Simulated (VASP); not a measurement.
# MnGa4: structure and properties in VASP, part 2 of 7

Wanted: the relaxed cell of MnGa4 and its properties. The start is a computed cell from the Materials Project.

VASP 6.6.1, plane waves and PAW; the level of theory is named at each step.

So far, largest spin moment in the PAW sphere (μB): step 2 (magnetic order: ferromagnetic) 0.564.

## (3) Magnetic order: antiferromagnetic, q = (0, 0, 1/2)

This step: PBEsol with D3(BJ), spin-polarised from an antiferromagnetic start; plane waves and PAW (Mn_pv, Ga_d) (VASP 6.6.1).

System of this step: MnGa4. The structure is cubic, space group Im-3m (No. 229). The conventional cell has a = 5.544 Å, b = 5.544 Å, c = 5.544 Å, α = 90.00°, β = 90.00°, γ = 90.00°. Nearest to Mn lie 8 Ga at 2.40 Å. Ga has 2 Mn at 2.40 Å nearest. Nearest to Ga lie 2 Mn at 2.40 Å. Farther neighbours are not listed.

Next, a pattern with opposite moments, which needs a doubled cell; q is given in the reciprocal vectors of the primitive cell.

INCAR reads:

```
SYSTEM = MnGa4
PREC = Accurate
ENCUT = 400
EDIFF = 1E-06
NELM = 100
ISMEAR = 1
SIGMA = 0.2
LREAL = .FALSE.
ALGO = Normal
GGA = PS
IVDW = 12
NBANDS = 85
ISPIN = 2
MAGMOM = 4 -4 0 0 0 0 0 0 0 0
LASPH = .TRUE.
LMAXMIX = 4
LORBIT = 11
LWAVE = .FALSE.
LCHARG = .FALSE.
KPAR = 8
ISIF = 2
```

POSCAR reads:

```
MnGa4
1.0
   -2.7718643900      2.7718643900      2.7718643900
    2.7718643900     -2.7718643900      2.7718643900
    5.5437287800      5.5437287800     -5.5437287800
Mn Ga
2 8
Direct
    0.0000000000      0.0000000000      0.0000000000
    0.0000000000      0.0000000000      0.5000000000
    0.0000000000      0.0000000000      0.2500000000
    0.0000000000      0.0000000000      0.7500000000
    0.0000000000      0.5000000000      0.0000000000
    0.0000000000      0.5000000000      0.5000000000
    0.5000000000      0.0000000000      0.0000000000
    0.5000000000      0.0000000000      0.5000000000
    0.5000000000      0.5000000000      0.2500000000
    0.5000000000      0.5000000000      0.7500000000
```

KPOINTS reads:

```
Automatic mesh
0
Gamma
6 6 6
0 0 0
```

PAW data sets: Mn_pv and Ga_d (PBE family, release 64).

Launch:

```sh
$ mpirun -np 8 vasp_std
```

The log of the run:

```text
[banner, memory and clock lines left out]
running    8 mpi-ranks, on    1 nodes
 distrk:  each k-point on    1 cores,    8 groups
 distr:  one band on    1 cores,    1 groups

 POSCAR found type information on POSCAR MnGa
 POSCAR found :  2 types and      10 ions
 [... a notice as in an earlier step ...]

 [... a notice as in an earlier step ...]

 LDA part: xc-table for (Slater+PW92), standard interpolation
 POSCAR, INCAR and KPOINTS ok, starting setup
 FFT: planning ... GRIDC
 FFT: planning ... GRID_SOFT
 FFT: planning ... GRID
 WAVECAR not read
 entering main loop
       N       E                     dE             d eps       ncg     rms          rms(c)
DAV:   1     0.130457450328E+04    0.13046E+04   -0.49736E+04 18968   0.248E+03
DAV:   2     0.198064664035E+03   -0.11065E+04   -0.10546E+04 17680   0.673E+02
DAV:   3    -0.325636063682E+02   -0.23063E+03   -0.21815E+03 19673   0.217E+02
DAV:   4    -0.487541111401E+02   -0.16191E+02   -0.15832E+02 20962   0.606E+01
DAV:   5    -0.492867754725E+02   -0.53266E+00   -0.53129E+00 21954   0.121E+01    0.262E+01
DAV:   6    -0.568818762300E+02   -0.75951E+01   -0.33132E+01 18789   0.304E+01    0.343E+01
DAV:   7    -0.487607547330E+02    0.81211E+01   -0.27746E+01 18718   0.332E+01    0.127E+01
DAV:   8    -0.480621586473E+02    0.69860E+00   -0.35805E+00 18864   0.873E+00    0.508E+00
DAV:   9    -0.480778353047E+02   -0.15677E-01   -0.37526E-01 20616   0.275E+00    0.233E+00
DAV:  10    -0.480753387454E+02    0.24966E-02   -0.31053E-01 19682   0.350E+00    0.132E+00
DAV:  11    -0.480762533257E+02   -0.91458E-03   -0.41443E-02 20268   0.184E+00    0.508E-01
DAV:  12    -0.480770383739E+02   -0.78505E-03   -0.80297E-03 22337   0.922E-01    0.213E-01
DAV:  13    -0.480774651816E+02   -0.42681E-03   -0.14949E-03 20487   0.622E-01    0.134E-01
DAV:  14    -0.480776482846E+02   -0.18310E-03   -0.86237E-04 23368   0.165E-01    0.899E-02
DAV:  15    -0.480776927674E+02   -0.44483E-04   -0.14289E-04 20071   0.670E-02    0.860E-02
DAV:  16    -0.480777416654E+02   -0.48898E-04   -0.54391E-05 22070   0.109E-01    0.813E-02
DAV:  17    -0.480779984707E+02   -0.25681E-03   -0.37101E-03 19938   0.562E-01    0.634E-02
DAV:  18    -0.480780687756E+02   -0.70305E-04   -0.48936E-04 20706   0.235E-01    0.387E-02
DAV:  19    -0.480780977924E+02   -0.29017E-04   -0.33034E-04 21571   0.109E-01    0.275E-02
DAV:  20    -0.480781118488E+02   -0.14056E-04   -0.51936E-04 20420   0.166E-01    0.158E-02
DAV:  21    -0.480781268660E+02   -0.15017E-04   -0.15298E-04 22430   0.428E-02    0.869E-03
DAV:  22    -0.480781310123E+02   -0.41463E-05   -0.41767E-05 21000   0.223E-02    0.531E-03
DAV:  23    -0.480781321662E+02   -0.11539E-05   -0.27106E-05 17358   0.330E-02    0.424E-03
DAV:  24    -0.480781328979E+02   -0.73175E-06   -0.62764E-06 14218   0.152E-02
   1 F= -.51156749E+02 E0= -.51153034E+02  d E =-.111464E-01  mag=     0.0000
```

Elapsed: 4.9 min, on 8 MPI ranks of AMD EPYC 7R43, shared host; peak memory 6.1 GiB.

OUTCAR, selected parts (step 3):

```text
  LATTYP: Found a base centered orthorhombic cell.
 ALAT       =     5.5437287800
 B/A-ratio  =     1.4142135624
 C/A-ratio  =     1.4142135624

 Subroutine GETGRP returns: Found  8 space group operations
 (whereof  8 operations were pure point group operations)

The static configuration has the point symmetry D_2h.

 Found     52 irreducible k-points:

   k-points           NKPTS =     52   k-points in BZ     NKDIM =     52   number of bands    NBANDS=     85

   dimension x,y,z NGX =    32 NGY =   32 NGZ =   64
   dimension x,y,z NGXF=    64 NGYF=   64 NGZF=  128

   ENCUT  =  400.0 eV  29.40 Ry    5.42 a.u.   7.83  7.83 15.66*2*pi/ulx,y,z

   NELECT =     130.0000    total number of electrons

 E-fermi :   6.2022

 spin component 1
 k-point     1 :       0.0000    0.0000    0.0000
  band No.  band energies     occupation
    ...
     63       5.0048      1.00000
     64       5.0049      1.00000
     65       5.0078      1.00000
     66       5.0094      1.00000
     67       5.0130      1.00000
     68       6.6684     -0.00239
     69       6.6940     -0.00139
     70       7.2210     -0.00000
     71       7.6408     -0.00000
     72       7.6433     -0.00000
    ...

 k-point     2 :       0.1667    0.0000    0.0000
  band No.  band energies     occupation
    ...
     63       4.5721      1.00000
     64       4.6298      1.00000
     65       5.6041      1.00010
     66       5.7211      1.00175
     67       5.9113      1.02961
     68       6.5114     -0.02556
     69       6.9159     -0.00000
     70       7.2691     -0.00000
     71       7.8910     -0.00000
     72       8.0750     -0.00000
    ...

 k-point     3 :       0.3333    0.0000    0.0000
  band No.  band energies     occupation
    ...
     60       4.2295      1.00000
     61       4.2708      1.00000
     62       4.3720      1.00000
     63       4.5623      1.00000
     64       4.6115      1.00000
     65       6.4323     -0.03451
     66       6.4718     -0.03349
     67       6.5139     -0.02500
     68       6.5401     -0.01901
     69       6.9198     -0.00000
    ...

 k-point     4 :       0.5000    0.0000    0.0000
  band No.  band energies     occupation
    ...
     60       4.1909      1.00000
     61       4.3950      1.00000
     62       4.3974      1.00000
     63       4.5230      1.00000
     64       4.6530      1.00000
     65       6.6403     -0.00412
     66       6.6436     -0.00388
     67       6.6942     -0.00138
     68       6.7410     -0.00047
     69       7.2175     -0.00000
    ...

 Edisp (eV)   -3.07862

  Total      -5.89906    -5.89906    -5.86821     0.03946     0.00000     0.00000
  in kB     -55.47379   -55.47379   -55.18367     0.37106     0.00000     0.00000
  external pressure =      -55.38 kB  Pullay stress =        0.00 kB

  energy-cutoff  :      400.00
  volume of cell :      170.38
      direct lattice vectors                 reciprocal lattice vectors
    -2.771864390  2.771864390  2.771864390     0.000000000  0.180384005  0.180384005
     2.771864390 -2.771864390  2.771864390     0.180384005  0.000000000  0.180384005
     5.543728780  5.543728780 -5.543728780     0.090192003  0.090192003  0.000000000

 POSITION                                       TOTAL-FORCE (eV/Angst)
 -----------------------------------------------------------------------------------
      0.00000      0.00000      0.00000         0.000000     -0.000000     -0.000000
      2.77186      2.77186     -2.77186         0.000000     -0.000000     -0.000000
      1.38593      1.38593     -1.38593         0.000000      0.000000     -0.000000
      4.15780      4.15780     -4.15780        -0.000000      0.000000      0.000000
      1.38593     -1.38593      1.38593         0.000000      0.000000     -0.000000
      4.15780      1.38593     -1.38593        -0.000000      0.000000      0.000000
     -1.38593      1.38593      1.38593         0.000000     -0.000000     -0.000000
      1.38593      4.15780     -1.38593         0.000000      0.000000      0.000000
      1.38593      1.38593      1.38593        -0.000000     -0.000000      0.000000
      4.15780      4.15780     -1.38593         0.000000     -0.000000     -0.000000
 -----------------------------------------------------------------------------------
    total drift:                                0.000000      0.000000      0.000000

  FREE ENERGIE OF THE ION-ELECTRON SYSTEM (eV)
  ---------------------------------------------------
  free  energy   TOTEN  =       -51.1567491020 eV

  energy  without entropy=      -51.1456026623  energy(sigma->0) =      -51.15303362

 total charge
# of ion       s       p       d       tot
------------------------------------------
    1        0.337   6.363   5.327  12.027
    2        0.337   6.363   5.327  12.027
    3        0.950   0.761   9.973  11.684
    4        0.950   0.761   9.973  11.684
    5        0.950   0.761   9.973  11.684
    6        0.950   0.761   9.973  11.684
    7        0.950   0.761   9.973  11.684
    8        0.950   0.761   9.973  11.684
    9        0.950   0.761   9.973  11.684
   10        0.950   0.761   9.973  11.684
--------------------------------------------------
tot          8.275  18.813  90.440 117.527

 magnetization (x)
# of ion       s       p       d       tot
------------------------------------------
    1        0.002   0.002   0.231   0.235
    2       -0.002  -0.002  -0.231  -0.235
    3        0.000   0.000   0.000   0.000
    4        0.000   0.000   0.000   0.000
    5       -0.002  -0.007  -0.000  -0.009
    6        0.002   0.007   0.000   0.009
    7       -0.002  -0.007  -0.000  -0.009
    8        0.002   0.007   0.000   0.009
    9        0.000   0.000   0.000   0.000
   10        0.000   0.000   0.000   0.000
--------------------------------------------------
tot          0.000   0.000   0.000   0.000

[... 6 further parts left out ...]
```

At this level the cell is under a tension of 5.5 GPa, so at these settings it is away from equilibrium.

Numbers from this step:

```yaml
scf_cycles: 24
electrons: 130
bands: 85
irreducible_k_points: 52
symmetry_operations: 8
free_energy_toten: -51.1567 eV
energy_at_zero_smearing: -51.1530 eV
fermi_energy: 6.202 eV
pressure: -5.538 GPa
```

Spin moment in the PAW sphere by atom:

```tsv
atom	spin moment in the PAW sphere (μB)
Mn1	0.235
Mn2	-0.235
Ga3	0.000
Ga4	0.000
Ga5	-0.009
Ga6	0.009
Ga7	-0.009
Ga8	0.009
Ga9	0.000
Ga10	0.000
```

The energy lies +5.6 meV an atom from the first pattern. The run ends antiferromagnetic with a largest moment of 0.23 μB, and the mesh shows no gap.

## (4) Magnetic order: antiferromagnetic, q = (1/2, 1/2, 1/2)

Next, a pattern with opposite moments, which needs a doubled cell; q is given in the reciprocal vectors of the primitive cell.

INCAR is that of step 3.

POSCAR reads:

```
MnGa4
1.0
    0.0000000000      0.0000000000      5.5437287800
    0.0000000000      5.5437287800      0.0000000000
   -5.5437287800      0.0000000000      0.0000000000
Mn Ga
2 8
Direct
    0.0000000000      0.0000000000      0.0000000000
    0.5000000000      0.5000000000      0.5000000000
    0.7500000000      0.2500000000      0.7500000000
    0.2500000000      0.7500000000      0.2500000000
    0.2500000000      0.7500000000      0.7500000000
    0.7500000000      0.2500000000      0.2500000000
    0.2500000000      0.2500000000      0.2500000000
    0.7500000000      0.7500000000      0.7500000000
    0.2500000000      0.2500000000      0.7500000000
    0.7500000000      0.7500000000      0.2500000000
```

KPOINTS reads:

```
Automatic mesh
0
Gamma
4 4 4
0 0 0
```

Launch:

```sh
$ mpirun -np 8 vasp_std
```

The log of the run:

```text
[... set-up lines as in an earlier step ...]
 entering main loop
       N       E                     dE             d eps       ncg     rms          rms(c)
DAV:   1     0.130067931690E+04    0.13007E+04   -0.49650E+04  3644   0.248E+03
DAV:   2     0.197430896786E+03   -0.11032E+04   -0.10511E+04  3408   0.668E+02
DAV:   3    -0.330157274795E+02   -0.23045E+03   -0.21731E+03  3799   0.216E+02
DAV:   4    -0.491376697877E+02   -0.16122E+02   -0.15773E+02  3938   0.605E+01
DAV:   5    -0.496774644390E+02   -0.53979E+00   -0.53834E+00  4278   0.120E+01    0.255E+01
DAV:   6    -0.557327246779E+02   -0.60553E+01   -0.27653E+01  3666   0.290E+01    0.325E+01
DAV:   7    -0.486192602173E+02    0.71135E+01   -0.26612E+01  3622   0.292E+01    0.103E+01
DAV:   8    -0.481944804661E+02    0.42478E+00   -0.23133E+00  3699   0.715E+00    0.421E+00
DAV:   9    -0.481737550645E+02    0.20725E-01   -0.28827E-01  4040   0.214E+00    0.161E+00
DAV:  10    -0.481396664288E+02    0.34089E-01   -0.12817E-01  3814   0.187E+00    0.939E-01
DAV:  11    -0.481433221997E+02   -0.36558E-02   -0.19115E-02  3830   0.861E-01    0.345E-01
DAV:  12    -0.481442748700E+02   -0.95267E-03   -0.17764E-03  4576   0.213E-01    0.123E-01
DAV:  13    -0.481442355468E+02    0.39323E-04   -0.45781E-04  3999   0.103E-01    0.613E-02
DAV:  14    -0.481442487473E+02   -0.13201E-04   -0.14738E-04  3752   0.614E-02    0.356E-02
DAV:  15    -0.481442555571E+02   -0.68097E-05   -0.16148E-05  3356   0.162E-02    0.174E-02
DAV:  16    -0.481442551305E+02    0.42657E-06   -0.14237E-06  2667   0.690E-03
   1 F= -.51222871E+02 E0= -.51226826E+02  d E =0.118655E-01  mag=     0.0000
```

The job ended after 56 s (8 MPI ranks; peak memory 2.8 GiB).

OUTCAR, selected parts (step 4):

```text
  LATTYP: Found a simple cubic cell.
 ALAT       =     5.5437287800

The static configuration has the point symmetry O_h .

 Found     10 irreducible k-points:

   k-points           NKPTS =     10   k-points in BZ     NKDIM =     10   number of bands    NBANDS=     85

   dimension x,y,z NGX =    36 NGY =   36 NGZ =   36
   dimension x,y,z NGXF=    72 NGYF=   72 NGZF=   72

   ENCUT  =  400.0 eV  29.40 Ry    5.42 a.u.   9.04  9.04  9.04*2*pi/ulx,y,z

   NELECT =     130.0000    total number of electrons

 E-fermi :   6.0427

 spin component 1
 k-point     1 :       0.0000    0.0000    0.0000
  band No.  band energies     occupation
    ...
     63       4.7593      1.00000
     64       4.7593      1.00000
     65       5.0169      1.00000
     66       5.0169      1.00000
     67       5.0169      1.00000
     68       6.3951     -0.01593
     69       6.3951     -0.01593
     70       7.6103     -0.00000
     71       7.6103     -0.00000
     72       7.6103     -0.00000
    ...

 k-point     2 :       0.2500    0.0000    0.0000
  band No.  band energies     occupation
    ...
     63       4.2200      1.00000
     64       4.8176      1.00000
     65       5.4626      1.00016
     66       5.7987      1.03545
     67       5.7987      1.03545
     68       6.5119     -0.00224
     69       6.5261     -0.00166
     70       7.4835     -0.00000
     71       7.9552     -0.00000
     72       8.5080     -0.00000
    ...

 k-point     3 :       0.5000    0.0000    0.0000
  band No.  band energies     occupation
    ...
     61       4.1588      1.00000
     62       4.1588      1.00000
     63       4.2099      1.00000
     64       5.0039      1.00000
     65       5.5589      1.00165
     66       6.5891     -0.00039
     67       6.9991     -0.00000
     68       6.9991     -0.00000
     69       7.2583     -0.00000
     70       7.2583     -0.00000
    ...

 k-point     4 :       0.2500    0.2500    0.0000
  band No.  band energies     occupation
    ...
     62       4.2000      1.00000
     63       4.3256      1.00000
     64       4.4617      1.00000
     65       5.8637      1.01047
     66       5.8647      1.00959
     67       6.2185     -0.00763
     68       6.6529     -0.00007
     69       6.6627     -0.00005
     70       7.1626     -0.00000
     71       7.7743     -0.00000
    ...

 Edisp (eV)   -3.07862

  Total      -5.22804    -5.22804    -5.22804     0.00000    -0.00000     0.00000
  in kB     -49.16357   -49.16357   -49.16357     0.00000    -0.00000     0.00000
  external pressure =      -49.16 kB  Pullay stress =        0.00 kB

  energy-cutoff  :      400.00
  volume of cell :      170.38
      direct lattice vectors                 reciprocal lattice vectors
     0.000000000  0.000000000  5.543728780     0.000000000  0.000000000  0.180384005
     0.000000000  5.543728780  0.000000000     0.000000000  0.180384005  0.000000000
    -5.543728780  0.000000000  0.000000000    -0.180384005  0.000000000  0.000000000

 POSITION                                       TOTAL-FORCE (eV/Angst)
 -----------------------------------------------------------------------------------
      0.00000      0.00000      0.00000         0.000000     -0.000000     -0.000000
     -2.77186      2.77186      2.77186         0.000000     -0.000000     -0.000000
     -4.15780      1.38593      4.15780        -0.000000     -0.000000      0.000000
     -1.38593      4.15780      1.38593        -0.000000     -0.000000     -0.000000
     -4.15780      4.15780      1.38593        -0.000000      0.000000      0.000000
     -1.38593      1.38593      4.15780        -0.000000     -0.000000     -0.000000
     -1.38593      1.38593      1.38593        -0.000000      0.000000     -0.000000
     -4.15780      4.15780      4.15780        -0.000000      0.000000      0.000000
     -4.15780      1.38593      1.38593        -0.000000      0.000000     -0.000000
     -1.38593      4.15780      4.15780         0.000000     -0.000000      0.000000
 -----------------------------------------------------------------------------------
    total drift:                               -0.000000      0.000000      0.000000

  FREE ENERGIE OF THE ION-ELECTRON SYSTEM (eV)
  ---------------------------------------------------
  free  energy   TOTEN  =       -51.2228713346 eV

  energy  without entropy=      -51.2347368277  energy(sigma->0) =      -51.22682650

 total charge
# of ion       s       p       d       tot
------------------------------------------
    1        0.339   6.370   5.307  12.016
    2        0.339   6.370   5.307  12.016
    3        0.950   0.764   9.973  11.686
    4        0.950   0.764   9.973  11.686
    5        0.950   0.764   9.973  11.686
    6        0.950   0.764   9.973  11.686
    7        0.950   0.764   9.973  11.686
    8        0.950   0.764   9.973  11.686
    9        0.950   0.764   9.973  11.686
   10        0.950   0.764   9.973  11.686
--------------------------------------------------
tot          8.276  18.849  90.395 117.519

 magnetization (x)
# of ion       s       p       d       tot
------------------------------------------
    1        0.012   0.018   1.076   1.106
    2       -0.012  -0.018  -1.076  -1.106
    3        0.000   0.000   0.000   0.000
    4        0.000   0.000   0.000   0.000
    5        0.000   0.000   0.000   0.000
    6        0.000   0.000   0.000   0.000
    7        0.000   0.000   0.000   0.000
    8        0.000   0.000   0.000   0.000
    9        0.000   0.000   0.000   0.000
   10        0.000   0.000   0.000   0.000
--------------------------------------------------
tot          0.000   0.000   0.000   0.000

[... 1 part as in an earlier step ...]

[... 6 further parts left out ...]
```

At this level the cell is under a tension of 4.9 GPa, so at these settings it is away from equilibrium.

Numbers from this step:

- SCF cycles: 16
- irreducible k-points: 10
- symmetry operations: 48
- free energy (TOTEN): -51.2229 eV
- energy at zero smearing: -51.2268 eV
- Fermi energy: 6.043 eV
- pressure: -4.916 GPa

Spin moment in the PAW sphere by atom:

```tsv
atom	spin moment in the PAW sphere (μB)
Mn1	1.11
Mn2	-1.11
Ga3	0.00
Ga4	0.00
Ga5	0.00
Ga6	0.00
Ga7	0.00
Ga8	0.00
Ga9	0.00
Ga10	0.00
```

The energy lies -1.8 meV an atom from the first pattern. The run ends antiferromagnetic with a largest moment of 1.11 μB, and the mesh shows no gap.

## (5) The orders side by side

This step: collinear orders at PBEsol; plane waves and PAW (VASP 6.6.1).

Derived from the runs above.

Patterns, by row:

```tsv
start	atoms	energy less that of the first (meV/atom)	largest site moment (μB)	end state
ferromagnetic	5	0	0.56	ferromagnetic
antiferromagnetic, q = (0, 0, 1/2)	10	5.6	0.23	antiferromagnetic
antiferromagnetic, q = (1/2, 1/2, 1/2)	10	-1.8	1.11	antiferromagnetic
```

The session goes on in the lowest magnetic state found: antiferromagnetic, q = (1/2, 1/2, 1/2). The next one lies 1.8 meV an atom higher. Differences this small don't decide the order on unrelaxed cells.

(Continued in part 3 of 7.)

[Lines on the potential files, build, host, timing and source positions are cut from VASP's logs without a mark.]

[Logs are printed without paths, hosts, clocks, repeated set-up lines and the standing remarks that a program may print on its own settings, such as how far it seeks lower states.]

[Hosts, paths, dates, database ids (printed as entryN), source tags and the programs' standing remarks are cut or masked in the printed files.]

[A measured line is paired with the nearest computed mode of its activity, which favours agreement.]

[In band tables of VASP the shares of atoms and orbitals are scaled to a sum of 1 inside the atoms' spheres.]
